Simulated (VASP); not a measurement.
VASP runs on GaS (space group P6_3/mmc) share one base input (revPBE GGA, plane waves, VASP's PBE PAW potentials (set 64)) and change the settings named in each case.

**POSCAR**
```
GaS
32.4360920
  0.1121862646   0.0000000000   0.0000000000
 -0.0560931323   0.0971561556   0.0000000000
  0.0000000000   0.0000000000   0.5000000000
Ga S
4 4
Cartesian
 -0.0000000561   0.0647708028   0.1632250000
  0.0560931884   0.0323853528   0.3367750000
  0.0560931884   0.0323853528   0.4132250000
 -0.0000000561   0.0647708028   0.0867750000
 -0.0000000561   0.0647708028   0.4465750000
  0.0560931884   0.0323853528   0.0534250000
  0.0560931884   0.0323853528   0.1965750000
 -0.0000000561   0.0647708028   0.3034250000
```

File KPOINTS:
```
K-points
0
gamma
 10 10 2
0 0 0
```

**INCAR**
```
# general
SYSTEM  = GaS
PREC    = Accurate
ENCUT   = 300
LREAL   = .False.
LASPH   = .True.

# electronic loop
EDIFF   = 1E-6
NELM    = 100
ALGO    = Normal
LMAXMIX = 4

# smearing
ISMEAR  = 0
SIGMA   = 0.01

# functional
GGA     = RE

# ions
ISIF    = 2

# output
LWAVE   = .False.
LCHARG  = .False.
```

POTCAR, in this order: Ga_d S (PBE.64 set). Program: vasp_std.

```json
[
 {"change": "base run", "E(σ→0) (eV/atom)": "-3.8872", "pressure (GPa)": "1.02"},
 {"change": "EDIFF = 1E-8, LEPSILON = .TRUE.", "E(σ→0) (eV/atom)": "-3.8872", "pressure (GPa)": "1.03"},
 {"change": "EDIFF = 1E-8, LEPSILON = .TRUE., KPOINTS 7×7×2 Γ-centred mesh", "E(σ→0) (eV/atom)": "-3.8867", "pressure (GPa)": "1.04"},
 {"change": "EDIFF = 1E-8, LEPSILON = .TRUE., KPOINTS 8×8×2 Γ-centred mesh", "E(σ→0) (eV/atom)": "-3.8870", "pressure (GPa)": "1.03"}
]
```
 Energies of different potentials or functionals have different zeros. At this cut-off the stress carries a Pulay error, which pulls relaxed volumes low.

The structure comes from a computed database's GaS entry; how it stands against other phases isn't given here. The cell was not relaxed at this level, and it may have been scaled.
